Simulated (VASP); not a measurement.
Given:

```xyz
3
Lattice="-1.6725 1.6082 4.0913 1.6725 -1.6082 4.0913 1.6725 1.6082 -4.0913" Properties=species:S:1:pos:R:3 pbc="T T T"
Si     0.0000     0.0000     5.4406
Si     0.0000     0.0000     2.7420
Mo     0.0000     0.0000     0.0000
```

Computed with PBE GGA, VASP's PBE PAW potentials (set 64) (plane waves; VASP). Run with 480 eV cut-off, 12×12×12 Γ-centred mesh, first-order Methfessel-Paxton smearing of 0.10 eV, potentials Si Mo_sv.

### Question
Give the force on each atom (eV/Å).

### Answer

```tsv
atom	Fx	Fy	Fz
Si1	0.000	0.000	-0.209
Si2	0.000	0.000	0.209
Mo3	0.000	0.000	0.000
```

### Question
Give the stress tensor in GPa (positive for a compressed cell).

### Answer

```
-15.81    0.00    0.00
  0.00   -6.28    0.00
  0.00    0.00  -18.37
```
The pressure is its mean diagonal, -13.49 GPa.

The compound is MoSi2 in the MoSi2 type structure. This cell was strained or had an atom moved on purpose.
